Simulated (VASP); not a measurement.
These are PBE GGA, VASP's PBE PAW potentials (set 64) (plane waves; VASP 6.6.1) values and carry that method's errors.

Input for VASP

**KPOINTS**
```
Automatic mesh
0
Gamma
6 6 6
0 0 0
```

### INCAR
```
! general
SYSTEM  = CeO2
PREC    = Accurate
ENCUT   = 520
LREAL   = .FALSE.   ! projection in real space or not
LASPH   = .TRUE.   ! aspherical one-centre terms

! electronic loop
EDIFF   = 1E-6
NELM    = 100
ALGO    = VeryFast
LMAXMIX = 6   ! l cut-off of mixed one-centre charges

! smearing
ISMEAR  = 0   ! Gaussian
SIGMA   = 0.05

! functional
GGA     = PE   ! PBE

! ions
ISIF    = 2   ! forces and stress, cell fixed

! output
LWAVE   = .FALSE.
LCHARG  = .FALSE.
```

File POSCAR:
```
CeO2
1
    0.0000000000     2.7015010000     2.7759240000
    2.7358450000     0.0000000000     2.7759240000
    2.7358450000     2.7015010000     0.0000000000
Ce O
1 2
Direct
  0.0000000000   0.0000000000   0.0000000000
  0.2500000000   0.2500000000   0.2500000000
  0.7462460000   0.7537540000   0.7537540000
```

POTCAR, in this order: Ce O (PBE.64 set). Program: vasp_std.

What VASP printed:

### OUTCAR
```
 ion  position               nearest neighbor table
   1  0.000  0.000  0.000-   3 2.36   3 2.36   2 2.37   2 2.37   2 2.37   2 2.37   3 2.38   3 2.38
  LATTYP: Found a face centered orthorhombic cell.
 ALAT       =     5.4030020000
 B/A-ratio  =     1.0127129326
 C/A-ratio  =     1.0275487590
 Subroutine PRICEL returns:
 Original cell was already a primitive cell.
 Subroutine GETGRP returns: Found  2 space group operations
The static configuration has the point symmetry C_2 .
The dynamic configuration has the point symmetry C_2 .
 Subroutine INISYM returns: Found  2 space group operations
 Subroutine IBZKPT returns following result:
 Found     68 irreducible k-points:

 Following reciprocal coordinates:
            Coordinates               Weight
  0.000000  0.000000  0.000000      1.000000
  0.166667 -0.000000 -0.000000      4.000000
  0.000000  0.000000  0.166667      4.000000
  0.333333 -0.000000 -0.000000      4.000000
  0.000000  0.000000  0.333333      4.000000
  0.500000  0.000000  0.000000      2.000000
  0.000000  0.000000  0.500000      2.000000
  0.166667  0.166667  0.000000      2.000000
...
```

OSZICAR:
```
...
RMM:  12    -0.291586874003E+02   -0.49805E-01   -0.50543E-01  4266   0.356E+00    0.270E+01
RMM:  13    -0.260878595959E+02    0.30708E+01   -0.38115E+01  4351   0.374E+01    0.119E+01
RMM:  14    -0.258179092406E+02    0.26995E+00   -0.22714E+01  4283   0.444E+01    0.164E+01
RMM:  15    -0.253543374157E+02    0.46357E+00   -0.63848E-01  3543   0.671E+00    0.813E+00
RMM:  16    -0.252960897570E+02    0.58248E-01   -0.20224E+00  3824   0.104E+01    0.202E+00
RMM:  17    -0.252622476181E+02    0.33842E-01   -0.41474E-01  3597   0.511E+00    0.404E-01
RMM:  18    -0.252730777864E+02   -0.10830E-01   -0.10506E-01  3855   0.170E+00    0.618E-01
RMM:  19    -0.252811849397E+02   -0.81072E-02   -0.87622E-02  4054   0.129E+00    0.167E-01
RMM:  20    -0.252879827070E+02   -0.67978E-02   -0.68095E-02  4248   0.862E-01    0.241E-01
RMM:  21    -0.252938054217E+02   -0.58227E-02   -0.56445E-02  4285   0.763E-01    0.258E-01
RMM:  22    -0.252982502045E+02   -0.44448E-02   -0.45323E-02  4227   0.674E-01    0.139E-01
RMM:  23    -0.253026509597E+02   -0.44008E-02   -0.45683E-02  4195   0.673E-01    0.681E-02
RMM:  24    -0.253059915983E+02   -0.33406E-02   -0.33524E-02  4281   0.543E-01    0.884E-02
RMM:  25    -0.253093025077E+02   -0.33109E-02   -0.32801E-02  4316   0.483E-01    0.839E-02
RMM:  26    -0.253119129587E+02   -0.26105E-02   -0.25977E-02  4240   0.445E-01    0.804E-02
RMM:  27    -0.253145845267E+02   -0.26716E-02   -0.26580E-02  4243   0.411E-01    0.832E-02
RMM:  28    -0.253167530472E+02   -0.21685E-02   -0.21740E-02  4245   0.371E-01    0.867E-02
RMM:  29    -0.253189010553E+02   -0.21480E-02   -0.21180E-02  4159   0.345E-01    0.101E-01
RMM:  30    -0.253206445756E+02   -0.17435E-02   -0.17454E-02  4107   0.320E-01    0.102E-01
RMM:  31    -0.253222309398E+02   -0.15864E-02   -0.16082E-02  4177   0.299E-01    0.912E-02
RMM:  32    -0.253235832160E+02   -0.13523E-02   -0.13560E-02  4112   0.275E-01    0.869E-02
RMM:  33    -0.253248376063E+02   -0.12544E-02   -0.12464E-02  4018   0.253E-01    0.901E-02
RMM:  34    -0.253258720999E+02   -0.10345E-02   -0.11100E-02  4133   0.275E-01    0.507E-02
RMM:  35    -0.253269095082E+02   -0.10374E-02   -0.10330E-02  4078   0.228E-01    0.459E-02
RMM:  36    -0.253278858297E+02   -0.97632E-03   -0.96661E-03  3917   0.205E-01    0.533E-02
RMM:  37    -0.253287751557E+02   -0.88933E-03   -0.88355E-03  3828   0.189E-01    0.569E-02
RMM:  38    -0.253296376562E+02   -0.86250E-03   -0.85664E-03  3798   0.176E-01    0.596E-02
RMM:  39    -0.253304165261E+02   -0.77887E-03   -0.77229E-03  3781   0.167E-01    0.608E-02
RMM:  40    -0.253311826683E+02   -0.76614E-03   -0.76047E-03  3717   0.155E-01    0.626E-02
RMM:  41    -0.253318827083E+02   -0.70004E-03   -0.69235E-03  3660   0.144E-01    0.661E-02
RMM:  42    -0.253325815065E+02   -0.69880E-03   -0.69193E-03  3696   0.138E-01    0.613E-02
RMM:  43    -0.253332195756E+02   -0.63807E-03   -0.62821E-03  3583   0.129E-01    0.616E-02
RMM:  44    -0.253338637198E+02   -0.64414E-03   -0.63486E-03  3523   0.121E-01    0.635E-02
RMM:  45    -0.253344719389E+02   -0.60822E-03   -0.59702E-03  3484   0.114E-01    0.630E-02
RMM:  46    -0.253350913919E+02   -0.61945E-03   -0.60890E-03  3441   0.108E-01    0.643E-02
RMM:  47    -0.253356765321E+02   -0.58514E-03   -0.57495E-03  3340   0.101E-01    0.662E-02
RMM:  48    -0.253362448615E+02   -0.56833E-03   -0.56221E-03  3323   0.961E-02    0.681E-02
RMM:  49    -0.253367675814E+02   -0.52272E-03   -0.51710E-03  3252   0.903E-02    0.693E-02
RMM:  50    -0.253372739566E+02   -0.50638E-03   -0.50162E-03  3224   0.861E-02    0.712E-02
RMM:  51    -0.253377455133E+02   -0.47156E-03   -0.46628E-03  3193   0.813E-02    0.717E-02
RMM:  52    -0.253381974220E+02   -0.45191E-03   -0.44764E-03  3161   0.779E-02    0.735E-02
RMM:  53    -0.253386086864E+02   -0.41126E-03   -0.40686E-03  3086   0.726E-02    0.752E-02
RMM:  54    -0.253390033588E+02   -0.39467E-03   -0.39047E-03  3052   0.704E-02    0.760E-02
RMM:  55    -0.253393551864E+02   -0.35183E-03   -0.34842E-03  3016   0.662E-02    0.770E-02
RMM:  56    -0.253396934041E+02   -0.33822E-03   -0.33436E-03  2984   0.638E-02    0.783E-02
RMM:  57    -0.253399916263E+02   -0.29822E-03   -0.29480E-03  2911   0.599E-02    0.798E-02
RMM:  58    -0.253402784944E+02   -0.28687E-03   -0.28312E-03  2929   0.595E-02    0.800E-02
RMM:  59    -0.253405299577E+02   -0.25146E-03   -0.24870E-03  2814   0.563E-02    0.814E-02
RMM:  60    -0.253407730043E+02   -0.24305E-03   -0.24034E-03  2811   0.519E-02    0.828E-02
RMM:  61    -0.253409854395E+02   -0.21244E-03   -0.21015E-03  2741   0.501E-02    0.839E-02
RMM:  62    -0.253411932098E+02   -0.20777E-03   -0.20516E-03  2696   0.473E-02    0.850E-02
RMM:  63    -0.253413749456E+02   -0.18174E-03   -0.17938E-03  2676   0.477E-02    0.840E-02
RMM:  64    -0.253415547774E+02   -0.17983E-03   -0.17773E-03  2618   0.456E-02    0.849E-02
RMM:  65    -0.253417125985E+02   -0.15782E-03   -0.15592E-03  2578   0.421E-02    0.858E-02
RMM:  66    -0.253418721306E+02   -0.15953E-03   -0.15764E-03  2546   0.406E-02    0.866E-02
RMM:  67    -0.253420125233E+02   -0.14039E-03   -0.13869E-03  2514   0.386E-02    0.870E-02
RMM:  68    -0.253421577194E+02   -0.14520E-03   -0.14236E-03  2492   0.386E-02    0.875E-02
RMM:  69    -0.253422847123E+02   -0.12699E-03   -0.12615E-03  2457   0.376E-02    0.892E-02
RMM:  70    -0.253424179175E+02   -0.13321E-03   -0.13160E-03  2383   0.357E-02    0.901E-02
RMM:  71    -0.253425360835E+02   -0.11817E-03   -0.11666E-03  2367   0.338E-02    0.905E-02
RMM:  72    -0.253426616025E+02   -0.12552E-03   -0.12359E-03  2319   0.334E-02    0.912E-02
RMM:  73    -0.253427730472E+02   -0.11144E-03   -0.10956E-03  2331   0.367E-02    0.935E-02
RMM:  74    -0.253428926571E+02   -0.11961E-03   -0.11782E-03  2262   0.333E-02    0.948E-02
RMM:  75    -0.253429998321E+02   -0.10717E-03   -0.10472E-03  2242   0.302E-02    0.959E-02
RMM:  76    -0.253755195057E+02   -0.32520E-01   -0.32519E-01  2216   0.302E-02    0.212E+00
RMM:  77    -0.253335460047E+02    0.41974E-01   -0.10117E+00  2191   0.711E-01    0.107E-01
RMM:  78    -0.253423132061E+02   -0.87672E-02   -0.15972E-02  3432   0.140E-01    0.117E-01
RMM:  79    -0.253426049926E+02   -0.29179E-03   -0.29571E-03  2708   0.651E-02    0.103E-01
RMM:  80    -0.253428044529E+02   -0.19946E-03   -0.21037E-03  2461   0.539E-02    0.977E-02
RMM:  81    -0.253430021662E+02   -0.19771E-03   -0.20301E-03  2216   0.417E-02    0.963E-02
RMM:  82    -0.253431772526E+02   -0.17509E-03   -0.17807E-03  2102   0.377E-02    0.960E-02
RMM:  83    -0.253433172874E+02   -0.14003E-03   -0.18092E-03  3912   0.868E-02    0.748E-02
RMM:  84    -0.253434743135E+02   -0.15703E-03   -0.15671E-03  3002   0.553E-02    0.734E-02
RMM:  85    -0.253436172117E+02   -0.14290E-03   -0.15017E-03  2247   0.417E-02    0.716E-02
RMM:  86    -0.253437475023E+02   -0.13029E-03   -0.13851E-03  2777   0.447E-02    0.690E-02
RMM:  87    -0.253438768119E+02   -0.12931E-03   -0.13190E-03  2039   0.378E-02    0.686E-02
RMM:  88    -0.253439961047E+02   -0.11929E-03   -0.12385E-03  2388   0.356E-02    0.676E-02
RMM:  89    -0.253441132367E+02   -0.11713E-03   -0.11707E-03  2431   0.416E-02    0.678E-02
RMM:  90    -0.253442273236E+02   -0.11409E-03   -0.11288E-03  2011   0.311E-02    0.685E-02
RMM:  91    -0.253443316092E+02   -0.10429E-03   -0.10565E-03  2073   0.328E-02    0.699E-02
RMM:  92    -0.253444350606E+02   -0.10345E-03   -0.10367E-03  1979   0.286E-02    0.692E-02
RMM:  93    -0.253445360545E+02   -0.10099E-03   -0.96495E-04  3269   0.591E-02    0.689E-02
RMM:  94    -0.253446352519E+02   -0.99197E-04   -0.97951E-04  2625   0.450E-02    0.675E-02
RMM:  95    -0.253447197593E+02   -0.84507E-04   -0.86367E-04  2047   0.336E-02    0.675E-02
RMM:  96    -0.253447987929E+02   -0.79034E-04   -0.93856E-04  3241   0.558E-02    0.653E-02
RMM:  97    -0.253448803117E+02   -0.81519E-04   -0.80648E-04  1989   0.344E-02    0.689E-02
RMM:  98    -0.253449832909E+02   -0.10298E-03   -0.89523E-04  3536   0.650E-02    0.101E-01
RMM:  99    -0.253450397992E+02   -0.56508E-04   -0.76849E-04  3287   0.610E-02    0.109E-01
RMM: 100    -0.253451159530E+02   -0.76154E-04   -0.82191E-04  3417   0.494E-02
   1 F= -.25345116E+02 E0= -.25338964E+02  d E =-.123044E-01
```

OUTCAR:
```
------------------------ aborting loop EDIFF was not reached (unconverged)  ----------------------------
  FORCE on cell =-STRESS in cart. coord.  units (eV):
  Direction    XX          YY          ZZ          XY          YZ          ZX
  --------------------------------------------------------------------------------------
  Total        1.2589211      1.5455968      0.2938916      0.0000000      0.0642868      0.0000000
  in kB       49.1558175     60.3493490     11.4752889      0.0000000      2.5101420      0.0000000
  external PRESSURE =      40.3268185 kB  Pullay stress =       0.0000000 kB
  volume of cell :       41.03
      direct lattice vectors                 reciprocal lattice vectors
     0.000000000  2.701501000  2.775924000    -0.182758892  0.185082293  0.180120205
     2.735845000  0.000000000  2.775924000     0.182758892 -0.185082293  0.180120205
     2.735845000  2.701501000  0.000000000     0.182758892  0.185082293 -0.180120205
 POSITION                                       TOTAL-FORCE (eV/Angst)
 -----------------------------------------------------------------------------------
      0.00000      0.00000      0.00000         0.044154      0.000000      0.000000
      1.36792      1.35075      1.38796         0.094471      0.000000      0.000000
      4.12431      4.05225      4.16389        -0.138625      0.000000      0.000000
 -----------------------------------------------------------------------------------
    total drift:                               -0.001407      0.000000     -0.000000
  FREE ENERGIE OF THE ION-ELECTRON SYSTEM (eV)
  ---------------------------------------------------
  free  energy   TOTEN  =       -25.3451159530 eV

  energy  without entropy=      -25.3328115224  energy(sigma->0) =      -25.33896374
```
(Selected blocks of OUTCAR.)

### stdout
```
...
RMM:  81    -0.253430021662E+02   -0.19771E-03   -0.20301E-03  2216   0.417E-02    0.963E-02
RMM:  82    -0.253431772526E+02   -0.17509E-03   -0.17807E-03  2102   0.377E-02    0.960E-02
RMM:  83    -0.253433172874E+02   -0.14003E-03   -0.18092E-03  3912   0.868E-02    0.748E-02
RMM:  84    -0.253434743135E+02   -0.15703E-03   -0.15671E-03  3002   0.553E-02    0.734E-02
RMM:  85    -0.253436172117E+02   -0.14290E-03   -0.15017E-03  2247   0.417E-02    0.716E-02
RMM:  86    -0.253437475023E+02   -0.13029E-03   -0.13851E-03  2777   0.447E-02    0.690E-02
RMM:  87    -0.253438768119E+02   -0.12931E-03   -0.13190E-03  2039   0.378E-02    0.686E-02
RMM:  88    -0.253439961047E+02   -0.11929E-03   -0.12385E-03  2388   0.356E-02    0.676E-02
RMM:  89    -0.253441132367E+02   -0.11713E-03   -0.11707E-03  2431   0.416E-02    0.678E-02
RMM:  90    -0.253442273236E+02   -0.11409E-03   -0.11288E-03  2011   0.311E-02    0.685E-02
RMM:  91    -0.253443316092E+02   -0.10429E-03   -0.10565E-03  2073   0.328E-02    0.699E-02
RMM:  92    -0.253444350606E+02   -0.10345E-03   -0.10367E-03  1979   0.286E-02    0.692E-02
RMM:  93    -0.253445360545E+02   -0.10099E-03   -0.96495E-04  3269   0.591E-02    0.689E-02
RMM:  94    -0.253446352519E+02   -0.99197E-04   -0.97951E-04  2625   0.450E-02    0.675E-02
RMM:  95    -0.253447197593E+02   -0.84507E-04   -0.86367E-04  2047   0.336E-02    0.675E-02
RMM:  96    -0.253447987929E+02   -0.79034E-04   -0.93856E-04  3241   0.558E-02    0.653E-02
RMM:  97    -0.253448803117E+02   -0.81519E-04   -0.80648E-04  1989   0.344E-02    0.689E-02
RMM:  98    -0.253449832909E+02   -0.10298E-03   -0.89523E-04  3536   0.650E-02    0.101E-01
RMM:  99    -0.253450397992E+02   -0.56508E-04   -0.76849E-04  3287   0.610E-02    0.109E-01
RMM: 100    -0.253451159530E+02   -0.76154E-04   -0.82191E-04  3417   0.494E-02

 -----------------------------------------------------------------------------
|                                                                             |
|           W    W    AA    RRRRR   N    N  II  N    N   GGGG   !!!           |
|           W    W   A  A   R    R  NN   N  II  NN   N  G    G  !!!           |
|           W    W  A    A  R    R  N N  N  II  N N  N  G       !!!           |
|           W WW W  AAAAAA  RRRRR   N  N N  II  N  N N  G  GGG   !            |
|           WW  WW  A    A  R   R   N   NN  II  N   NN  G    G                |
|           W    W  A    A  R    R  N    N  II  N    N   GGGG   !!!           |
|                                                                             |
|     The electronic self-consistency was not achieved in the given           |
|     number of steps (NELM). The forces and other quantities evaluated       |
|     might not be reliable so examine the results carefully. If you find     |
|     spurious results, we suggest increasing NELM, if you were close to      |
|     convergence or switching to a different ALGO or adjusting the           |
|     density mixing parameters otherwise.                                    |
|                                                                             |
 -----------------------------------------------------------------------------

   1 F= -.25345116E+02 E0= -.25338964E+02  d E =-.123044E-01
```

The run did not converge; its last values are not results.

The compound is CeO2 in the fluorite structure. The cell was not relaxed at this level, atoms are displaced from their ideal sites. The k-mesh is coarse (spacing up to 0.33 per Å, 2π included), so the numbers may not be converged in it. The run is one of a series of settings (ALGO = VeryFast against the base run), some of them coarse on purpose. The run is not spin-polarised, so no magnetic state was tried.
